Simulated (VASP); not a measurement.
Output of a VASP run:

### OSZICAR
```
       N       E                     dE             d eps       ncg     rms          rms(c)
DAV:   1     0.595540566861E+03    0.59554E+03   -0.27799E+04  1496   0.225E+03
DAV:   2     0.407652756795E+02   -0.55478E+03   -0.53163E+03  1658   0.536E+02
DAV:   3    -0.246943102974E+02   -0.65460E+02   -0.65098E+02  1705   0.193E+02
DAV:   4    -0.261155279800E+02   -0.14212E+01   -0.14200E+01  1712   0.309E+01
DAV:   5    -0.261291720560E+02   -0.13644E-01   -0.13643E-01  1705   0.291E+00    0.137E+01
DAV:   6    -0.231583514650E+02    0.29708E+01   -0.90616E+00  2369   0.490E+01    0.812E+00
DAV:   7    -0.232866829291E+02   -0.12833E+00   -0.24025E+00  1516   0.109E+01    0.519E+00
DAV:   8    -0.233199149912E+02   -0.33232E-01   -0.83649E-01  2337   0.191E+01    0.209E+00
DAV:   9    -0.232413617473E+02    0.78553E-01   -0.29410E-01  2533   0.165E+01    0.214E-01
DAV:  10    -0.232473672575E+02   -0.60055E-02   -0.65964E-02  2086   0.267E+00    0.269E-01
DAV:  11    -0.232466103991E+02    0.75686E-03   -0.53669E-03  2197   0.151E+00    0.896E-02
DAV:  12    -0.232467439552E+02   -0.13356E-03   -0.16054E-03  1558   0.286E-01    0.331E-02
DAV:  13    -0.232467223029E+02    0.21652E-04   -0.60734E-05  2083   0.172E-01    0.891E-03
DAV:  14    -0.232467222302E+02    0.72737E-07   -0.16417E-05  1804   0.140E-01    0.717E-03
DAV:  15    -0.232467217773E+02    0.45295E-06   -0.10134E-05  1857   0.689E-02    0.204E-03
DAV:  16    -0.232467218321E+02   -0.54873E-07   -0.62740E-07   877   0.620E-03
   1 F= -.23246722E+02 E0= -.23246722E+02  d E =-.111082E-12
```

**OUTCAR**
```
------------------------ aborting loop because EDIFF is reached ----------------------------------------
  FORCE on cell =-STRESS in cart. coord.  units (eV):
  Direction    XX          YY          ZZ          XY          YZ          ZX
  --------------------------------------------------------------------------------------
  Total        0.0090280      0.0090280     -0.0361743     -0.0000000      0.0000000      0.0000000
  in kB        0.1968676      0.1968676     -0.7888287     -0.0000000      0.0000000      0.0000000
  external PRESSURE =      -0.1316978 kB  Pullay stress =       0.0000000 kB
  volume of cell :       73.47
      direct lattice vectors                 reciprocal lattice vectors
     4.801280450  0.000000000  0.000000000     0.208277773  0.000000000  0.000000000
     0.000000000  4.801280450  0.000000000     0.000000000  0.208277773  0.000000000
     0.000000000  0.000000000  3.187234078     0.000000000  0.000000000  0.313751665
 POSITION                                       TOTAL-FORCE (eV/Angst)
 -----------------------------------------------------------------------------------
      0.00000      0.00000      0.00000         0.000000      0.000000      0.000000
      2.40064      2.40064      1.59362         0.000000      0.000000      0.000000
      1.46038      1.46038      0.00000         0.003179      0.003179      0.000000
      3.86102      0.94026      1.59362         0.003179     -0.003179     -0.000000
      0.94026      3.86102      1.59362        -0.003179      0.003179      0.000000
      3.34090      3.34090      0.00000        -0.003179     -0.003179     -0.000000
 -----------------------------------------------------------------------------------
    total drift:                                0.000000      0.000000      0.000000
  FREE ENERGIE OF THE ION-ELECTRON SYSTEM (eV)
  ---------------------------------------------------
  free  energy   TOTEN  =       -23.2467218321 eV

  energy  without entropy=      -23.2467218321  energy(sigma->0) =      -23.24672183
```
(Selected blocks of OUTCAR.)

POSCAR:
```
ZnF2
1
    4.8012804496     0.0000000000     0.0000000000
    0.0000000000     4.8012804496     0.0000000000
    0.0000000000     0.0000000000     3.1872340784
Zn F
2 4
Direct
  0.0000000000   0.0000000000   0.0000000000
  0.5000000000   0.5000000000   0.5000000000
  0.3041650265   0.3041650265   0.0000000000
  0.8041650265   0.1958349735   0.5000000000
  0.1958349735   0.8041650265   0.5000000000
  0.6958349735   0.6958349735   0.0000000000
```

Question: Reconstruct the remaining input files.

Answer: Several could match; the one computed here: the input of the run itself, PBE GGA, plane waves, VASP's PBE PAW potentials (set 64).

**KPOINTS**
```
Automatic mesh
0
Gamma
4 4 6
0 0 0
```

**INCAR**
```
SYSTEM = ZnF2
PREC = Accurate
ENCUT = 520
EDIFF = 1E-6
NELM = 100
ALGO = Normal
LREAL = .FALSE.
LASPH = .TRUE.
ISMEAR = 0
SIGMA = 0.05
GGA = PE
LMAXMIX = 4
LWAVE = .TRUE.
LCHARG = .FALSE.
```

POTCAR, in this order: Zn F (PBE.64 set). Program: vasp_std.

The compound is ZnF2 in the rutile structure. It was relaxed first, which changed the volume by +6 %.
